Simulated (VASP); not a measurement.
Output of a VASP run:

File OUTCAR:
```
 ion  position               nearest neighbor table
   1  0.000  0.000  0.000-   3 2.50   3 2.50   3 2.50   3 2.50   4 2.50   4 2.50   4 2.50   4 2.50
                             2 2.89   2 2.89   2 2.89   2 2.89   2 2.89   2 2.89
   2  0.500  0.500  0.500-   4 2.50   4 2.50   4 2.50   3 2.50   4 2.50   3 2.50   3 2.50   3 2.50
                             1 2.89   1 2.89   1 2.89   1 2.89   1 2.89   1 2.89
   3  0.750  0.750  0.750-   2 2.50   2 2.50   2 2.50   1 2.50   2 2.50   1 2.50   1 2.50   1 2.50
                             4 2.89   4 2.89   4 2.89   4 2.89   4 2.89   4 2.89
   4  0.250  0.250  0.250-   1 2.50   1 2.50   1 2.50   1 2.50   2 2.50   2 2.50   2 2.50   2 2.50
                             3 2.89   3 2.89   3 2.89   3 2.89   3 2.89   3 2.89
  LATTYP: Found a face centered cubic cell.
 ALAT       =     5.7831900000
 Subroutine PRICEL returns:
 Original cell was already a primitive cell.
 Subroutine GETGRP returns: Found 48 space group operations
The static configuration has the point symmetry O_h .
The dynamic configuration has the point symmetry O_h .
The overall configuration has the point symmetry O_h .
 Subroutine INISYM returns: Found 48 space group operations
 Subroutine IBZKPT returns following result:
 Found     29 irreducible k-points:

 Following reciprocal coordinates:
            Coordinates               Weight
  0.000000  0.000000  0.000000      1.000000
  0.125000  0.000000  0.000000      8.000000
  0.250000  0.000000  0.000000      8.000000
  0.375000  0.000000  0.000000      8.000000
  0.500000  0.000000  0.000000      4.000000
  0.125000  0.125000  0.000000      6.000000
  0.250000  0.125000  0.000000     24.000000
  0.375000  0.125000  0.000000     24.000000
  0.500000  0.125000  0.000000     24.000000
 -0.375000  0.125000  0.000000     24.000000
 -0.250000  0.125000  0.000000     24.000000
 -0.125000  0.125000  0.000000     12.000000
  0.250000  0.250000  0.000000      6.000000
  0.375000  0.250000  0.000000     24.000000
  0.500000  0.250000  0.000000     24.000000
 -0.375000  0.250000  0.000000     24.000000
 -0.250000  0.250000  0.000000     12.000000
  0.375000  0.375000  0.000000      6.000000
  0.500000  0.375000  0.000000     24.000000
 -0.375000  0.375000  0.000000     12.000000
  0.500000  0.500000  0.000000      3.000000
  0.375000  0.250000  0.125000     24.000000
  0.500000  0.250000  0.125000     48.000000
 -0.375000  0.250000  0.125000     24.000000
  0.500000  0.375000  0.125000     24.000000
 -0.375000  0.375000  0.125000     48.000000
 -0.250000  0.375000  0.125000     24.000000
 -0.375000  0.500000  0.125000     12.000000
 -0.250000  0.500000  0.250000      6.000000
   k-points           NKPTS =     29   k-points in BZ     NKDIM =     29   number of bands    NBANDS=     29
   number of dos      NEDOS =    301   number of ions     NIONS =      4
   total plane-waves  NPLWV =  21952
   dimension x,y,z NGX =    28 NGY =   28 NGZ =   28
   dimension x,y,z NGXF=    56 NGYF=   56 NGZF=   56
   ions per type =               1   3
   PREC   = accura    normal or accurate (medium, high low for compatibility)
   ISTART =      0    job   : 0-new  1-cont  2-samecut
   ICHARG =      2    charge: 1-file 2-atom 10-const
   ISPIN  =      2    spin polarized calculation?
   LNONCOLLINEAR =      F non collinear calculations
   LSORBIT =      F    spin-orbit coupling
   INIWAV =      1    electr: 0-lowe 1-rand  2-diag
   ENCUT  =  400.0 eV  29.40 Ry    5.42 a.u.   6.67  6.67  6.67*2*pi/ulx,y,z
   NELM   =    100;   NELMIN=  2; NELMDL= -5     # of ELM steps
   EDIFF  = 0.1E-05   stopping-criterion for ELM
   LREAL  =      F    real-space projection
   NLSPLINE    = F    spline interpolate recip. space projectors
   LMAXMIX     =    4 max onsite mixed and CHGCAR
   VOSKOWN=      0    Vosko Wilk Nusair interpolation
   EDIFFG = 0.1E-04   stopping-criterion for IOM
   NSW    =      0    number of steps for IOM
   NBLOCK =      1;   KBLOCK =      1    inner block; outer block
   IBRION =     -1    ionic relax: 0-MD 1-quasi-New 2-CG
   NFREE  =      0    steps in history (QN), initial steepest desc. (CG)
   ISIF   =      2    stress and relaxation
   ISYM   =      2    0-nonsym 1-usesym 2-fastsym
   TEIN   =    0.0    initial temperature
...
```

File OSZICAR:
```
       N       E                     dE             d eps       ncg     rms          rms(c)
DAV:   1     0.236395235255E+03    0.23640E+03   -0.14328E+04  3636   0.176E+03
DAV:   2    -0.675694539753E+01   -0.24315E+03   -0.22824E+03  3369   0.367E+02
DAV:   3    -0.284357106575E+02   -0.21679E+02   -0.20824E+02  3684   0.118E+02
DAV:   4    -0.288572996171E+02   -0.42159E+00   -0.42094E+00  3848   0.190E+01
DAV:   5    -0.288655410020E+02   -0.82414E-02   -0.82406E-02  3926   0.256E+00    0.237E+01
DAV:   6    -0.289589361627E+02   -0.93395E-01   -0.22444E+01  3996   0.655E+01    0.127E+01
DAV:   7    -0.289875352599E+02   -0.28599E-01   -0.68664E+00  3945   0.517E+01    0.152E+01
DAV:   8    -0.280807516949E+02    0.90678E+00   -0.23839E+00  3957   0.343E+01    0.538E+00
DAV:   9    -0.280378156594E+02    0.42936E-01   -0.31451E-01  4475   0.736E+00    0.189E+00
DAV:  10    -0.280208844713E+02    0.16931E-01   -0.49287E-02  4217   0.256E+00    0.793E-01
DAV:  11    -0.280181294695E+02    0.27550E-02   -0.64184E-03  4911   0.113E+00    0.216E-01
DAV:  12    -0.280183164781E+02   -0.18701E-03   -0.94356E-04  4191   0.317E-01    0.106E-01
DAV:  13    -0.280183308549E+02   -0.14377E-04   -0.11038E-04  3791   0.143E-01    0.392E-02
DAV:  14    -0.280183356528E+02   -0.47980E-05   -0.81819E-06  4395   0.307E-02    0.221E-02
DAV:  15    -0.280183340947E+02    0.15581E-05   -0.28788E-06  2753   0.274E-02    0.434E-03
DAV:  16    -0.280183339289E+02    0.16578E-06   -0.46982E-07  1932   0.678E-03
   1 F= -.28018334E+02 E0= -.28018594E+02  d E =0.779206E-03  mag=     6.1814
```

**OUTCAR**
```
------------------------ aborting loop because EDIFF is reached ----------------------------------------
  FORCE on cell =-STRESS in cart. coord.  units (eV):
  Direction    XX          YY          ZZ          XY          YZ          ZX
  --------------------------------------------------------------------------------------
  Total       -0.8642242     -0.8642242     -0.8642242      0.0000000     -0.0000000      0.0000000
  in kB      -28.6348288    -28.6348288    -28.6348288      0.0000000     -0.0000000      0.0000000
  external PRESSURE =     -28.6348288 kB  Pullay stress =       0.0000000 kB
  volume of cell :       48.36
      direct lattice vectors                 reciprocal lattice vectors
     0.000000000  2.891595000  2.891595000    -0.172914948  0.172914948  0.172914948
     2.891595000  0.000000000  2.891595000     0.172914948 -0.172914948  0.172914948
     2.891595000  2.891595000  0.000000000     0.172914948  0.172914948 -0.172914948
 POSITION                                       TOTAL-FORCE (eV/Angst)
 -----------------------------------------------------------------------------------
      0.00000      0.00000      0.00000         0.000000     -0.000000     -0.000000
      2.89160      2.89160      2.89160         0.000000     -0.000000     -0.000000
      4.33739      4.33739      4.33739        -0.000000     -0.000000     -0.000000
      1.44580      1.44580      1.44580         0.000000      0.000000      0.000000
 -----------------------------------------------------------------------------------
    total drift:                                0.000000      0.000000      0.000000
  FREE ENERGIE OF THE ION-ELECTRON SYSTEM (eV)
  ---------------------------------------------------
  free  energy   TOTEN  =       -28.0183339289 eV

  energy  without entropy=      -28.0191131352  energy(sigma->0) =      -28.01859366

 total charge

# of ion       s       p       d       tot
------------------------------------------
    1        0.869   0.922  10.031  11.821
    2        0.458   0.486   6.232   7.177
    3        0.415   0.493   6.319   7.227
    4        0.415   0.493   6.319   7.227
--------------------------------------------------
tot          2.158   2.393  28.902  33.453

 magnetization (x)

# of ion       s       p       d       tot
------------------------------------------
    1       -0.012  -0.097  -0.001  -0.111
    2       -0.012  -0.041   2.442   2.389
    3       -0.005  -0.036   2.016   1.976
    4       -0.005  -0.036   2.016   1.976
--------------------------------------------------
tot         -0.035  -0.210   6.473   6.228
```
(Selected blocks of OUTCAR.)

### POSCAR
```
GaFe3
1
    0.0000000000     2.8915950000     2.8915950000
    2.8915950000     0.0000000000     2.8915950000
    2.8915950000     2.8915950000     0.0000000000
Ga Fe
1 3
Direct
  0.0000000000   0.0000000000   0.0000000000
  0.5000000000   0.5000000000   0.5000000000
  0.7500000000   0.7500000000   0.7500000000
  0.2500000000   0.2500000000   0.2500000000
```

Problem. Write an INCAR and KPOINTS that could have produced this output.

Solution. This is not unique; one that fits is the input of the run itself, PBE GGA, plane waves, VASP's PBE PAW potentials (set 64).

**KPOINTS**
```
kpoints
0
gamma
  8 8 8
```

INCAR:
```
SYSTEM = GaFe3
PREC = Accurate; ENCUT = 400; LREAL = .FALSE.
LASPH = .TRUE.
EDIFF = 1E-6; NELM = 100; ALGO = Normal
LMAXMIX = 4
ISMEAR = 1; SIGMA = 0.1
GGA = PE
ISPIN = 2
ISIF = 2
LWAVE = .FALSE.; LCHARG = .FALSE.; LORBIT = 10
```

POTCAR, in this order: Ga_d Fe (PBE.64 set). Program: vasp_std. The INCAR's line for the spin-polarised start is left out here.

The run has a spin-polarised start.

The structure comes from a computed database's GaFe3 entry (Fm-3m); how it stands against other phases isn't given here. The cell was not relaxed at this level. The run is one of a series of settings (another spin-polarised start against the base run), some of them coarse on purpose.
